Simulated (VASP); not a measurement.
VASP runs on GaN (space group P6_3mc) share one base input (PBE GGA, plane waves, VASP's PBE PAW potentials (set 64)) and change the settings named in each case.

### POSCAR
```
GaN
10.1614480
  0.3070790698   0.0000000000   0.0000000000
 -0.1535395349   0.2659382797   0.0000000000
  0.0000000000   0.0000000000   0.5000000000
Ga N
2 2
direct
  0.6666670000   0.3333330000   0.4990800000
  0.3333330000   0.6666670000   0.9990800000
  0.6666670000   0.3333330000   0.8759200000
  0.3333330000   0.6666670000   0.3759200000
```

### INCAR
```
ALGO = Normal
EDIFF = 1E-6
ENCUT = 400
GGA = PE
ISIF = 2
ISMEAR = 0
LASPH = .TRUE.
LCHARG = .FALSE.
LMAXMIX = 4
LREAL = .FALSE.
LWAVE = .FALSE.
NELM = 100
PREC = Accurate
SIGMA = 0.01
SYSTEM = GaN
```

KPOINTS:
```
Automatic mesh
0
Gamma
10 10 5
0 0 0
```

POTCAR, in this order: Ga_d N (PBE.64 set). Program: vasp_std.

```csv
change,E(σ→0) (eV/atom),pressure (GPa)
base run,-6.0207,15.87
"GGA removed, POTCAR Ga_d N (LDA.64 set)",-6.9668,4.26
"GGA_COMPAT = .FALSE., LNONCOLLINEAR = .TRUE., LSORBIT = .TRUE., MAGMOM = 0.0 0.0 0.0 0.0 0.0 0.0 0.0 0.0 0.0 0.0 0.0 0.0, program vasp_ncl",-6.0235,[?]
KPOINTS 3×3×2 Γ-centred mesh,-5.9463,16.23
```

Q: What belongs in the gaps?

A: 
- GGA_COMPAT = .FALSE., LNONCOLLINEAR = .TRUE., LSORBIT = .TRUE., MAGMOM = 0.0 0.0 0.0 0.0 0.0 0.0 0.0 0.0 0.0 0.0 0.0 0.0, program vasp_ncl, pressure (GPa): 16.03

Energies of different potentials or functionals have different zeros.  At 400 eV the pressure can carry a Pulay error.

Left out are runs that ran out of time, are held back, or changed the cell or the kind of run, fixed moments of cells without a moment, rows past the twelfth, gaps on odd meshes, pressures of charged cells and columns that move by less than the noise.

The structure comes from a computed database's GaN entry; how it stands against other phases isn't given here. The cell was not relaxed at this level, its lattice was scaled by up to 2.5 %.
